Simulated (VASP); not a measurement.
# ZnCoF6 (R-3) in VASP: single point with r2SCAN+U

Aim: the single point of ZnCoF6 with r2SCAN+U.

All numbers are computed with VASP 6.6.1; they aren't measurements. Logs are shortened: lines on timing, memory, paths and dates and some standing lists are left out, and cuts for length are marked.

### Step 1. The cell of the first run

It takes space group R-3 (No. 148, trigonal). Conventional cell: a = 4.906 Å, b = 4.906 Å, c = 12.981 Å, α = 90.00°, β = 90.00°, γ = 120.00°. Zn (site symmetry -3) has 6 F at 2.22 Å within 2.9 Å. F (site symmetry 1) has 1 Co at 1.87 Å and 1 Zn at 2.22 Å and 7 F at 2.40 to 2.64 Å within 2.7 Å. Within 2.5 Å of Co (site symmetry -3) lie 6 F at 1.87 Å.

### Step 2. Single point, r2SCAN+U

File POSCAR:

```
ZnCoF6
1.0
    4.9059478700      0.0000000000      0.0000000000
   -2.4529739400      4.2486768400      0.0000000000
   -2.4529739400      1.4162252800      4.3268752800
Zn F Co
1 6 1
Direct
    0.5000000000      0.5000000000      0.5000000000
    0.4210000000      0.9810000000      0.2490000000
    0.0190000000      0.1910000000      0.2490000000
    0.8090000000      0.5790000000      0.2490000000
    0.5790000000      0.0190000000      0.7510000000
    0.9810000000      0.8090000000      0.7510000000
    0.1910000000      0.4210000000      0.7510000000
    0.0000000000      0.0000000000      0.0000000000
```

File INCAR.step1:

```
SYSTEM = ZnCoF6
ALGO = Normal
EDIFF = 1E-4
ENCUT = 520
GGA = PE
ISMEAR = 0
LASPH = .True.
LCHARG = .False.
LDAU = .True.
LDAUJ = 0 0 0
LDAUL = -1 -1 2
LDAUTYPE = 2
LDAUU = 0 0 4
LMAXMIX = 4
LREAL = .False.
LWAVE = .True.
NBANDS = 42
NELM = 150
PREC = Accurate
SIGMA = 0.0275
```

File INCAR.step2:

```
SYSTEM = ZnCoF6
ALGO = Normal
EDIFF = 1E-6
ENCUT = 520
ISIF = 2
ISMEAR = 0
ISTART = 1
LASPH = .True.
LCHARG = .True.
LDAU = .True.
LDAUJ = 0 0 0
LDAUL = -1 -1 2
LDAUPRINT = 1
LDAUTYPE = 2
LDAUU = 0 0 4
LELF = .True.
LMAXMIX = 4
LMIXTAU = .True.
LREAL = .False.
LVHAR = .True.
LWAVE = .False.
METAGGA = R2SCAN
NBANDS = 42
NELM = 150
PREC = Accurate
SIGMA = 0.0275
```

File KPOINTS:

```
k-points
0
Gamma
  5 5 5
  0 0 0
```

Potentials or basis: VASP PAW PBE potentials, release 64 (Zn, F, Co).

The run is started by

```sh
$ cat potpaw_PBE.64/Zn/POTCAR potpaw_PBE.64/F/POTCAR potpaw_PBE.64/Co/POTCAR > POTCAR
$ cp INCAR.step1 INCAR
$ mpirun -np 1 vasp_std > vasp.out
$ cp INCAR.step2 INCAR
$ mpirun -np 1 vasp_std > vasp.out
```

OUTCAR:

```text
SYSTEM = ZnCoF6
   EDIFF = 1E-6
   ENCUT = 520
   ISIF = 2
   ISMEAR = 0
   ISTART = 1
   LASPH = .True.
   LREAL = .False.
   METAGGA = R2SCAN
   NELM = 150
   PREC = Accurate

 ion  position               nearest neighbor table
   1  0.500  0.500  0.500-   4 2.22   7 2.22   6 2.22   3 2.22   2 2.22   5 2.22
   2  0.421  0.981  0.249-   8 1.87   1 2.22
   3  0.019  0.191  0.249-   8 1.87   1 2.22
   4  0.809  0.579  0.249-   8 1.87   1 2.22
   5  0.579  0.019  0.751-   8 1.87   1 2.22
   6  0.981  0.809  0.751-   8 1.87   1 2.22
   7  0.191  0.421  0.751-   8 1.87   1 2.22
   8  0.000  0.000  0.000-   2 1.87   5 1.87   3 1.87   6 1.87   4 1.87   7 1.87

  LATTYP: Found a trigonal (rhomboedric) cell.
 ALAT       =     5.1715212006
 COS(alpha) =     0.5500342007

  Lattice vectors:

 A1 = (   0.0000000000,  -2.8324515600,   4.3268752800)
 A2 = (   2.4529739300,   1.4162252800,   4.3268752800)
 A3 = (  -2.4529739400,   1.4162252800,   4.3268752800)

Analysis of symmetry for initial positions (statically):
=====================================================================
 Subroutine PRICEL returns:
 Original cell was already a primitive cell.

 Routine SETGRP: Setting up the symmetry group for a
 trigonal (rhombohedral) supercell.

 Subroutine GETGRP returns: Found  6 space group operations
 (whereof  6 operations were pure point group operations)
 out of a pool of 12 trial point group operations.

The static configuration has the point symmetry S_6 .

Analysis of symmetry for dynamics (positions and initial velocities):
=====================================================================
 Subroutine PRICEL returns:
 Original cell was already a primitive cell.

 Routine SETGRP: Setting up the symmetry group for a
 trigonal (rhombohedral) supercell.

 Subroutine GETGRP returns: Found  6 space group operations
 (whereof  6 operations were pure point group operations)
 out of a pool of 12 trial point group operations.

The dynamic configuration has the point symmetry S_6 .

 Subroutine INISYM returns: Found  6 space group operations
 (whereof  6 operations are pure point group operations),
 and found     1 'primitive' translations

----------------------------------------------------------------------------------------

                                     Primitive cell

  volume of cell :      90.1885

  direct lattice vectors                    reciprocal lattice vectors
     4.905947870  0.000000000  0.000000000     0.203834208  0.117683698  0.077037897
    -2.452973940  4.248676840  0.000000000     0.000000000  0.235367395 -0.077037870
    -2.452973940  1.416225280  4.326875280     0.000000000  0.000000000  0.231113664

  length of vectors
     4.905947870  4.905949046  5.171520558     0.247654345  0.247654283  0.231113664

  position of ions in fractional coordinates (direct lattice)
     0.500000000  0.500000000  0.500000000
     0.421000000  0.981000000  0.249000000
     0.019000000  0.191000000  0.249000000
     0.809000000  0.579000000  0.249000000
     0.579000000  0.019000000  0.751000000
     0.981000000  0.809000000  0.751000000
     0.191000000  0.421000000  0.751000000
     0.000000000  0.000000000  0.000000000

  ion indices of the primitive-cell ions
   primitive index   ion index
                 1           1
                 2           2
                 3           3
                 4           4
                 5           5
                 6           6
                 7           7
                 8           8

----------------------------------------------------------------------------------------

 KPOINTS: k-points

Automatic generation of k-mesh.
 Grid dimensions read from file:
 generate k-points for:    5    5    5

 Generating k-lattice:

  Cartesian coordinates                     Fractional coordinates (reciprocal lattice)
     0.040766842  0.023536740  0.015407579     0.200000000 -0.000000000 -0.000000000
     0.000000000  0.047073479 -0.015407574     0.000000000  0.200000000  0.000000000
     0.000000000  0.000000000  0.046222733     0.000000000  0.000000000  0.200000000

  Length of vectors
     0.049530869  0.049530857  0.046222733

  Shift w.r.t. Gamma in fractional coordinates (k-lattice)
     0.000000000  0.000000000  0.000000000

 Subroutine IBZKPT returns following result:
 ===========================================

 Found     23 irreducible k-points:

 Following reciprocal coordinates:
            Coordinates               Weight
  0.000000  0.000000  0.000000      1.000000
  0.200000  0.000000 -0.000000      6.000000
  0.400000  0.000000 -0.000000      6.000000
  0.200000  0.200000  0.000000      6.000000
  0.400000  0.200000 -0.000000      6.000000
  0.400000  0.400000 -0.400000      6.000000
[... 15 lines left out ...]
  0.000000  0.000000  0.400000      2.000000
  0.200000  0.000000  0.400000      6.000000
   k-points           NKPTS =     23   k-points in BZ     NKDIM =     23   number of bands    NBANDS=     42
   number of dos      NEDOS =    301   number of ions     NIONS =      8
   total plane-waves  NPLWV =  51840
   dimension x,y,z NGX =    36 NGY =   36 NGZ =   40
   dimension x,y,z NGXF=    72 NGYF=   72 NGZF=   80
   ions per type =               1   6   1
   NGX,Y,Z   is equivalent  to a cutoff of  12.20, 12.20, 12.86 a.u.
   NGXF,Y,Z  is equivalent  to a cutoff of  24.40, 24.40, 25.72 a.u.
 SYSTEM =  ZnCoF6
   PREC   = accura    normal or accurate (medium, high low for compatibility)
   ISTART =      1    job   : 0-new  1-cont  2-samecut
   ICHARG =      0    charge: 1-file 2-atom 10-const
   ISPIN  =      1    spin polarized calculation?
   LNONCOLLINEAR =      F non collinear calculations
   LSORBIT =      F    spin-orbit coupling
   LASPH  =      T    aspherical Exc in radial PAW
   ENCUT  =  520.0 eV  38.22 Ry    6.18 a.u.   9.12  9.12  9.62*2*pi/ulx,y,z
   NELM   =    150;   NELMIN=  2; NELMDL=  0     # of ELM steps
   EDIFF  = 0.1E-05   stopping-criterion for ELM
   LREAL  =      F    real-space projection
   EDIFFG = 0.1E-04   stopping-criterion for IOM
   NSW    =      0    number of steps for IOM
   IBRION =     -1    ionic relax: 0-MD 1-quasi-New 2-CG
   NFREE  =      0    steps in history (QN), initial steepest desc. (CG)
   ISIF   =      2    stress and relaxation
   ISYM   =      2    0-nonsym 1-usesym 2-fastsym
   POTIM  = 0.5000    time-step for ionic-motion
   TEBEG  =    0.0;   TEEND  =   0.0 temperature during run
   PSTRESS=    0.0 pullay stress
   NELECT =      63.0000    total number of electrons
   NUPDOWN=      -1.0000    fix difference up-down
   EMIN   =  10.00;   EMAX   =-10.00  energy-range for DOS
   EFERMI =   0.00;   METHOD = LEGACY
   ISMEAR =     0;   SIGMA  =   0.03  broadening in eV -4-tet -1-fermi 0-gaus
   EFERMI_NEDOS =   21; number of points for ismear=-14 and -15
   IALGO  =     38    algorithm
   IMIX   =      4    mixing-type and parameters
     AMIX     =   0.40;   BMIX     =  1.00
     AMIX_MAG =   1.60;   BMIX_MAG =  1.00
  volume/ion in A,a.u.               =      11.27        76.08
  Fermi-wavevector in a.u.,A,eV,Ry     =   1.452573  2.744965 28.707868  2.109969
  Thomas-Fermi vector in A             =   2.569940
   LORBIT       =      0    0 simple, 1 ext, 2 COOP (PROOUT), +10 PAW based schemes
 LDA+U is selected, type is set to LDAUTYPE =  2
   angular momentum for each species LDAUL =    -1   -1    2
   U (eV)           for each species LDAUU =   0.0  0.0  4.0
   J (eV)           for each species LDAUJ =   0.0  0.0  0.0
   METAGGA = R2SCAN    functional components
   LHFCALC =     F    Hartree Fock is set to
   AEXX    =    0.0000 exact exchange contribution
   IVDW    =     0    specifies the selected vdW correction
   LEPSILON=     F    determine dielectric tensor
   LRPA    =     F    only Hartree local field effects (RPA)
 non-spin polarized calculation
 Gauss-broadening in eV      SIGMA  =   0.03
  energy-cutoff  :      520.00
  volume of cell :       90.19
 maximum number of plane-waves:      2443
   NGX = 19   NGY = 19   NGZ = 19

atom =   8  type =  3  l = 2

 onsite density matrix

spin component  1

  0.7519  0.2567  0.0000 -0.1318  0.0000
  0.2567  0.5536 -0.0000 -0.0000 -0.1318
  0.0000 -0.0000  0.9161 -0.0000  0.0000
 -0.1318 -0.0000 -0.0000  0.5536 -0.2567
  0.0000 -0.1318  0.0000 -0.2567  0.7519

spin component  2

  0.7519  0.2567  0.0000 -0.1318  0.0000
  0.2567  0.5536 -0.0000 -0.0000 -0.1318
  0.0000 -0.0000  0.9161 -0.0000  0.0000
 -0.1318 -0.0000 -0.0000  0.5536 -0.2567
  0.0000 -0.1318  0.0000 -0.2567  0.7519

 occupancies and eigenvectors

  o =  0.3476  v =  0.3288 -0.1032 -0.0000  0.8074  0.4790  0.0000  0.0000  0.0000  0.0000  0.0000      0.0000  0.0000  0.0000  0.0000  0.0000  0.0000  0.0000  0.0000  0.0000  0.0000
  o =  0.3476  v =  0.0000  0.0000  0.0000  0.0000  0.0000  0.3288 -0.1032 -0.0000  0.8074  0.4790      0.0000  0.0000  0.0000  0.0000  0.0000  0.0000  0.0000  0.0000  0.0000  0.0000
  o =  0.3476  v = -0.4790  0.8074 -0.0000  0.1032  0.3288  0.0000  0.0000  0.0000  0.0000  0.0000      0.0000  0.0000  0.0000  0.0000  0.0000  0.0000  0.0000  0.0000  0.0000  0.0000
  o =  0.3476  v =  0.0000  0.0000  0.0000  0.0000  0.0000 -0.4790  0.8074 -0.0000  0.1032  0.3288      0.0000  0.0000  0.0000  0.0000  0.0000  0.0000  0.0000  0.0000  0.0000  0.0000
  o =  0.9161  v =  0.0000  0.0000  1.0000  0.0000 -0.0000  0.0000  0.0000  0.0000  0.0000  0.0000      0.0000  0.0000  0.0000  0.0000  0.0000  0.0000  0.0000  0.0000  0.0000  0.0000
  o =  0.9161  v =  0.0000  0.0000  0.0000  0.0000  0.0000  0.0000  0.0000  1.0000  0.0000 -0.0000      0.0000  0.0000  0.0000  0.0000  0.0000  0.0000  0.0000  0.0000  0.0000  0.0000
  o =  0.9579  v =  0.0000  0.0000  0.0000  0.0000  0.0000 -0.0922  0.2051 -0.0000  0.5436 -0.8087      0.0000  0.0000  0.0000  0.0000  0.0000  0.0000  0.0000  0.0000  0.0000  0.0000
  o =  0.9579  v = -0.0922  0.2051 -0.0000  0.5436 -0.8087  0.0000  0.0000  0.0000  0.0000  0.0000      0.0000  0.0000  0.0000  0.0000  0.0000  0.0000  0.0000  0.0000  0.0000  0.0000
  o =  0.9579  v =  0.8087  0.5436 -0.0000 -0.2051 -0.0922  0.0000  0.0000  0.0000  0.0000  0.0000      0.0000  0.0000  0.0000  0.0000  0.0000  0.0000  0.0000  0.0000  0.0000  0.0000
  o =  0.9579  v =  0.0000  0.0000  0.0000  0.0000  0.0000  0.8087  0.5436 -0.0000 -0.2051 -0.0922      0.0000  0.0000  0.0000  0.0000  0.0000  0.0000  0.0000  0.0000  0.0000  0.0000

 number of electron      63.0000017 magnetization

 Free energy of the ion-electron system (eV)
  ---------------------------------------------------
  ext. energy  EPLUGINS =         0.00000000
  ---------------------------------------------------
  free energy    TOTEN  =       -52.93847465 eV

  energy without entropy =      -52.93603583  energy(sigma->0) =      -52.93725524

 E-fermi :  -1.9159     XC(G=0): -10.8969

 val. band max:       -1.9195979432   @ k =   0.2000   0.4000   0.2000
 cond. band min:      -1.8928814851   @ k =   0.4000   0.4000  -0.4000
 fundamental gap:      0.0267164581
 Fermi energy:        -1.9159016209

 k-point     1 :       0.0000    0.0000    0.0000
  band No.  band energies     occupation
      1     -24.3833      2.00000
      2     -23.4581      2.00000
      3     -23.4581      2.00000
      4     -23.4085      2.00000
      5     -23.2532      2.00000
      6     -23.2532      2.00000
[... 34 lines left out ...]
     41      15.0492      0.00000
     42      15.8247      0.00000
[... 949 lines left out ...]
      2     -23.8146      2.00000
      3     -23.5432      2.00000
      4     -23.4791      2.00000
      5     -23.2532      2.00000
      6     -23.2476      2.00000
[... 34 lines left out ...]
     41      14.8210      0.00000
     42      14.9088      0.00000

------------------------ aborting loop because EDIFF is reached ----------------------------------------

  FORCE on cell =-STRESS in cart. coord.  units (eV):
  Direction    XX          YY          ZZ          XY          YZ          ZX
  --------------------------------------------------------------------------------------
  -------------------------------------------------------------------------------------
  Total       -7.7257876     -7.7257925     -5.4267488     -0.0000113      0.0000004      0.0000000
  in kB     -137.2468360   -137.2469236    -96.4049412     -0.0002015      0.0000074      0.0000001
  external PRESSURE =    -123.6329003 kB  Pullay stress =       0.0000000 kB

 VOLUME and BASIS-vectors are now :
 -----------------------------------------------------------------------------
  energy-cutoff  :      520.00
  volume of cell :       90.19
      direct lattice vectors                 reciprocal lattice vectors
     4.905947870  0.000000000  0.000000000     0.203834208  0.117683698  0.077037897
    -2.452973940  4.248676840  0.000000000     0.000000000  0.235367395 -0.077037870
    -2.452973940  1.416225280  4.326875280     0.000000000  0.000000000  0.231113664

 POSITION                                       TOTAL-FORCE (eV/Angst)
 -----------------------------------------------------------------------------------
     -0.00000      2.83245      2.16344         0.000000     -0.000000      0.000000
     -0.95175      4.52059      1.07739        -0.410945     -1.261547     -0.526769
     -0.98610      1.16414      1.07739         1.298004      0.274885     -0.526769
      1.93785      2.81262      1.07739        -0.887059      0.986662     -0.526769
      0.95175      1.14431      3.24948         0.410945      1.261547      0.526769
      0.98610      4.50076      3.24948        -1.298004     -0.274885      0.526769
     -1.93785      2.85228      3.24948         0.887059     -0.986662      0.526769
      0.00000      0.00000      0.00000        -0.000000     -0.000000      0.000000
 -----------------------------------------------------------------------------------
    total drift:                               -0.000000      0.000000      0.000000

  FREE ENERGIE OF THE ION-ELECTRON SYSTEM (eV)
  ---------------------------------------------------
  free  energy   TOTEN  =       -52.9384746474 eV

  energy  without entropy=      -52.9360358286  energy(sigma->0) =      -52.93725524
```

Run time: 6.2 min. Hardware: 1 thread of Intel Xeon Platinum 8259CL at 2.50GHz (Skylake/Cascade Lake), shared host; peak memory 0.28 GiB.

What came out:

```yaml
Free_energy: -52.9385 eV
Pressure: -12.4 GPa
Largest_force: 1.428 eV/Å
Band_gap_on_the_k_mesh: zero (an odd number of electrons rules out a gap without spin polarisation)
```

Forces on the atoms (eV/Å):
```
Zn   0.000  0.000  0.000
F   -0.411 -1.262 -0.527
F    1.298  0.275 -0.527
F   -0.887  0.987 -0.527
F    0.411  1.262  0.527
F   -1.298 -0.275  0.527
F    0.887 -0.987  0.527
Co   0.000  0.000  0.000
```

Stress tensor (GPa, compression positive):
```
-13.72   0.00   0.00
  0.00 -13.72   0.00
  0.00   0.00  -9.64
```

Levels at points of the mesh, in eV from the Fermi level:
```csv
k point,band 30,band 31,band 32,band 33,band 34,band 35
"(0.00, 0.00, 0.00)",-0.19,-0.14,-0.14,3.64,3.64,5.24
```

Eigenvalues of the final occupation matrices:
```csv
site,spin,trace,eigenvalues
site 8 d,1,3.53,0.35 0.35 0.92 0.96 0.96
site 8 d,2,3.53,0.35 0.35 0.92 0.96 0.96
```

Caveat: the cell stands under tension; the PAW data sets were made with another functional, which shifts forces and pressure a little; an odd number of electrons without spin polarisation forces a metal; a magnetic or distorted state may lie lower; the run has no spin polarisation; U without spin polarisation on a metal has little footing.

The gap in the log of VASP goes by the Fermi energy; the results here count the filled bands.